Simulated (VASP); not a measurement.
Write the native input for VASP 6.6.1 that does the following.

| Quantity | Value |
| --- | --- |
| Task | single point |
| Functional | PBE |
| Potentials or basis | VASP PAW PBE potentials, release 64 (Se, S) |
| Cutoff | 520 eV |
| k mesh | 3 × 3 × 3 |
| Occupations | gaussian, width 0.1 eV |
| Spin | no spin polarisation |
| Dipole correction | no |
| Further INCAR settings | ALGO = Normal; EDIFF = 1e-06; NBANDS = 34 |

The structure of Se3S lies in POSCAR:

```
Se3S
1.0
    3.9944851704      2.3062170884      3.7516089320
   -3.9944851704      2.3062170884      3.7516089320
    0.0000000000     -4.6124341768      3.7516089320
Se S
6 2
Direct
    0.7970000000      0.2520000000      0.7970000000
    0.7970000000      0.7970000000      0.2520000000
    0.2520000000      0.7970000000      0.7970000000
    0.2030000000      0.7480000000      0.2030000000
    0.7480000000      0.2030000000      0.2030000000
    0.2030000000      0.2030000000      0.7480000000
    0.2690000000      0.2690000000      0.2690000000
    0.7310000000      0.7310000000      0.7310000000
```

The cell was built by a generator and needn't be a form met in nature.

The input as run:

INCAR

```
SYSTEM = Se3S
PREC = Accurate ; ENCUT = 520
EDIFF = 1E-6 ; ISMEAR = 0
SIGMA = 0.1 ; LREAL = .False.
LASPH = .True. ; NELM = 100
ALGO = Normal ; ISIF = 2
LWAVE = .False. ; LCHARG = .True.
GGA = PE ; LELF = .True.
LVHAR = .True. ; NBANDS = 34
```

KPOINTS

```
Automatic mesh
0
Gamma
  3 3 3
  0 0 0
```

Potentials or basis: VASP PAW PBE potentials, release 64 (Se, S).

Launch:

```bash
$ cat potpaw_PBE.64/Se/POTCAR potpaw_PBE.64/S/POTCAR > POTCAR
$ mpirun -np 1 vasp_std > vasp.out
```

It gave:

```yaml
Pressure: 2.8 GPa
Largest_force: 0.776 eV/Å
Band_gap_on_the_k_mesh: none (metal or under the smearing width)
```

Run time: 23 s on 1 thread of Intel(R) Xeon(R) 6975P-C (Granite Rapids), with other jobs on the host, peak memory 0.32 GiB.
